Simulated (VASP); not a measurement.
A run of VASP 6.6.1 is set up as follows.

The input INCAR:

```
ALGO = Fast
EDIFF = 1E-4
EDIFFG = -0.08
ENCUT = 520
GGA = PE
IBRION = 2
ISIF = 3
ISMEAR = 0
KPAR = 2
LASPH = T
LCHARG = F
LREAL = F
LWAVE = F
NELM = 60
NSW = 24
PREC = Normal
SIGMA = 0.15
```

File KPOINTS:

```
k-points
0
Gamma
  3 3 4
```

Contents of POSCAR:

```
In2WSe3
1.0
    6.6384879700      0.0000000000      0.0000000000
   -3.3192439800      5.7490992200      0.0000000000
    0.0000000000      0.0000000000      3.8504682900
In W Se
2 1 3
Direct
    0.6666666700      0.3333333300      0.5000000000
    0.3333333300      0.6666666700      0.5000000000
    0.0000000000      0.0000000000      0.5000000000
    0.0000000000      0.5000000000      0.0000000000
    0.5000000000      0.5000000000      0.0000000000
    0.5000000000      0.0000000000      0.0000000000
```

Potentials or basis: VASP PAW PBE potentials, release 64 (In_d, W_sv, Se).

The run is started by

```console
$ cat potpaw_PBE.64/In_d/POTCAR potpaw_PBE.64/W_sv/POTCAR potpaw_PBE.64/Se/POTCAR > POTCAR
$ mpirun -np 2 vasp_std > vasp.out
```

(1) What does it give for the relaxed volume?

(2) Predict the relaxed cell.

(3) Predict the band gap on the k mesh.

(4) Predict the space group after relaxing (to 0.05 Å).

Results:

(1) 26.84 Å³/atom.

(2) a = 7.181 Å, b = 7.181 Å, c = 3.606 Å, α = 90.00°, β = 90.00°, γ = 120.00°.

(3) none (metal or under the smearing width).

(4) P6/mmm (No. 191).

Caveat: the k mesh is coarse (spacing up to 0.41 Å⁻¹), so the values aren't converged.

Timing: the PBE cell relaxation behind this (6 atoms in its input) took 63 s (wall time) on 2 MPI ranks of Intel Xeon 6975P-C (Granite Rapids). The host was shared, so the time is rough.
